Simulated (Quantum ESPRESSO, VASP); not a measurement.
## Code comparison for MgAl2C2 (P-3m1, 5 atoms in the cell)

Self-consistent single point.

```
CELL_PARAMETERS angstrom
      3.34691     0.00000     0.00000
     -1.67346     2.89851     0.00000
      0.00000     0.00000     5.74859
ATOMIC_POSITIONS crystal
  Mg 0.00000 0.00000 0.00000
  Al 0.66667 0.33333 0.35001
  Al 0.33333 0.66667 0.64999
  C  0.33333 0.66667 0.27008
  C  0.66667 0.33333 0.72992
```

Shared settings, as Quantum ESPRESSO writes them: occupations = fixed; K_POINTS = automatic 6 6 3 0 0 0. Potentials and cutoffs stand in the table.

```csv
code,model,pressure (GPa),largest force (eV/Å),cutoff
Quantum ESPRESSO,"PBEsol, GBRV 1.5 ultrasoft (PBESOL) pseudopotentials",3.54,0.155,40 Ry
VASP,"PBEsol, VASP's PBE PAW potentials (set 64)",2.82,0.167,400 eV
```

Size of the force on each atom (eV/Å): Sizes of forces hide their directions.

| code | Mg1 | Al2 | Al3 | C4 | C5 |
|---|---|---|---|---|---|
| Quantum ESPRESSO | 0.000 | 0.013 | 0.013 | 0.155 | 0.155 |
| VASP | 0.000 | 0.018 | 0.018 | 0.167 | 0.167 |

The spread over the programs that give each value: pressure within 0.72 GPa; largest force within 0.012 eV/Å.

On the base mesh (8 8 4 0 0 0) the same programs gave: Quantum ESPRESSO pressure 3.59 GPa, gap on the mesh 1.803 eV; VASP pressure 2.86 GPa.

VASP's run is marked for a possible Pulay error in its stress at this cutoff; no cutoff test was made.

VASP ran the fixed occupations as a Gaussian smearing of 0.01 eV.

The starting cell comes from a database of computed structures (which also holds hypothetical and non-ambient phases and stackings), without a prior relaxation at this level. Its lattice was rescaled by a random factor within 2.5 % of one.

Left out of this page: unnamed code, GPAW, Elk, FLEUR and SIESTA (not drawn, or without a comparable value); ABINIT (with a known weakness of the program); CP2K (on another mesh).
